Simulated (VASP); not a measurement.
All values below come from revPBE GGA, VASP's PBE PAW potentials (set 64) (plane waves; VASP).

A VASP calculation is set up with these files.

File POSCAR:
```
SrTe
1
    0.0000000000     3.3984140017     3.3984140017
    3.3984140017     0.0000000000     3.3984140017
    3.3984140017     3.3984140017     0.0000000000
Sr Te
1 1
Direct
  0.0000000000   0.0000000000   0.0000000000
  0.5000000000   0.5000000000   0.5000000000
```

INCAR:
```
# general
SYSTEM  = SrTe
PREC    = Accurate
ENCUT   = 520
LREAL   = .FALSE.
LASPH   = .TRUE.
ICHARG  = 11

# electronic loop
EDIFF   = 1E-7
NELM    = 100
ALGO    = Normal
LMAXMIX = 4

# smearing
ISMEAR  = 0
SIGMA   = 0.05

# functional
GGA     = RE

# output
LWAVE   = .FALSE.
LCHARG  = .FALSE.
LORBIT  = 11
```

KPOINTS:
```
k-points along high-symmetry lines
15
Line-mode
Reciprocal
  0.000000   0.000000   0.000000 ! GAMMA
  0.500000   0.000000   0.500000 ! X

  0.500000   0.000000   0.500000 ! X
  0.625000   0.250000   0.625000 ! U

  0.375000   0.375000   0.750000 ! K
  0.000000   0.000000   0.000000 ! GAMMA

  0.000000   0.000000   0.000000 ! GAMMA
  0.500000   0.500000   0.500000 ! L

  0.500000   0.500000   0.500000 ! L
  0.500000   0.250000   0.750000 ! W

  0.500000   0.250000   0.750000 ! W
  0.500000   0.000000   0.500000 ! X
```

POTCAR, in this order: Sr_sv Te (PBE.64 set). Program: vasp_std. Read from the step before: CHGCAR.

The run wrote:

**OSZICAR**
```
       N       E                     dE             d eps       ncg     rms          rms(c)
DAV:   1     0.715783569159E+02    0.71578E+02   -0.69097E+03  2160   0.114E+03
DAV:   2    -0.199032616207E+01   -0.73569E+02   -0.68961E+02  2612   0.200E+02
DAV:   3    -0.657725763587E+01   -0.45869E+01   -0.45205E+01  3144   0.447E+01
DAV:   4    -0.677805208235E+01   -0.20079E+00   -0.20046E+00  3316   0.853E+00
DAV:   5    -0.678106963682E+01   -0.30176E-02   -0.30169E-02  2900   0.101E+00
DAV:   6    -0.678111698035E+01   -0.47344E-04   -0.47342E-04  3044   0.121E-01
DAV:   7    -0.678111763544E+01   -0.65509E-06   -0.65512E-06  3056   0.153E-02
DAV:   8    -0.678111764757E+01   -0.12132E-07   -0.12122E-07  2448   0.199E-03
   1 F= -.67811176E+01 E0= -.67811176E+01  d E =-.548058E-13
```

**OUTCAR**
```
 val. band max:        2.5076594969   @ k =   0.0000   0.0000   0.0000

 cond. band min:       4.4322969407   @ k =   0.5000   0.0000   0.5000



 k-point     1 :       0.0000    0.0000    0.0000
  band No.  band energies     occupation
      1     -32.3722      2.00000
      2     -14.3484      2.00000
      3     -14.3484      2.00000
      4     -14.3484      2.00000
      5      -7.2585      2.00000
      6       2.5077      2.00000
      7       2.5077      2.00000
      8       2.5077      2.00000
      9       5.2355      0.00000
     10       5.9002      0.00000
     11       5.9002      0.00000
     12       5.9008      0.00000

 k-point     2 :       0.0357    0.0000    0.0357
  band No.  band energies     occupation
      1     -32.3721      2.00000
      2     -14.3495      2.00000
      3     -14.3487      2.00000
      4     -14.3487      2.00000
      5      -7.2506      2.00000
      6       2.4109      2.00000
      7       2.4911      2.00000
      8       2.4911      2.00000
      9       5.3162      0.00000
     10       5.8700      0.00000
     11       5.9443      0.00000
     12       5.9443      0.00000

 k-point     3 :       0.0714    0.0000    0.0714
  band No.  band energies     occupation
      1     -32.3720      2.00000
      2     -14.3526      2.00000
      3     -14.3496      2.00000
      4     -14.3496      2.00000
      5      -7.2274      2.00000
      6       2.1666      2.00000
      7       2.4446      2.00000
      8       2.4446      2.00000
      9       5.4967      0.00000
     10       5.7847      0.00000
     11       6.0728      0.00000
     12       6.0728      0.00000

 k-point     4 :       0.1071    0.0000    0.1071
  band No.  band energies     occupation
      1     -32.3718      2.00000
      2     -14.3575      2.00000
      3     -14.3511      2.00000
      4     -14.3511      2.00000
      5      -7.1912      2.00000
      6       1.8571      2.00000
      7       2.3759      2.00000
...
```

The density is held fixed in this step, so its total energy and stress have no physical meaning. Unless said otherwise, spin-orbit coupling is left out, though it shifts the bands of the heavy elements here.

The compound is SrTe in the rock salt structure. It was relaxed first, which changed the volume by +6 %.
